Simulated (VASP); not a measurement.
CaZrN2, 4 atoms in the cell. The structure is trigonal, space group R-3m (No. 166). Conventional cell: a = 3.420 Å, b = 3.420 Å, c = 17.400 Å, α = 90.00°, β = 90.00°, γ = 120.00°. Ca (site symmetry -3m) has 6 N at 2.61 Å as nearest neighbours. Around Zr (site symmetry -3m) lie 6 N at 2.30 Å. Around N (site symmetry 3m) lie 3 Zr at 2.30 Å and 3 Ca at 2.61 Å. The cell was built by a generator and needn't be a form met in nature.

| Item | Value |
| --- | --- |
| Program | VASP 6.6.1 |
| Task | relaxation of cell and atoms |
| Functional | PBE |
| Potentials or basis | VASP PAW PBE potentials, release 64 (Ca_sv, Zr_sv, N) |
| Cutoff | 520 eV |
| k mesh | 5 × 5 × 5 |
| Occupations | gaussian, width 0.15 eV |
| Spin | no spin polarisation |
| Further INCAR settings | PREC = Normal; ALGO = Fast; EDIFF = 0.0001; IBRION = 2; EDIFFG = -0.08; NSW = 24; ISIF = 3 |

Potentials or basis: VASP PAW PBE potentials, release 64 (Ca_sv, Zr_sv, N).

Command:

```sh
$ cat potpaw_PBE.64/Ca_sv/POTCAR potpaw_PBE.64/Zr_sv/POTCAR potpaw_PBE.64/N/POTCAR > POTCAR
$ mpirun -np 2 vasp_std > vasp.out
```

Hardware: 2 MPI ranks on Intel(R) Xeon(R) Platinum 8488C (Sapphire Rapids), on a shared host.

Task: Estimate the wall time of this run.

Result: It took 85 s on 2 MPI ranks on Intel(R) Xeon(R) Platinum 8488C (Sapphire Rapids), on a shared host, peak memory 0.21 GiB a rank. Counts: scf iterations 51, k points 19, ion steps 6.
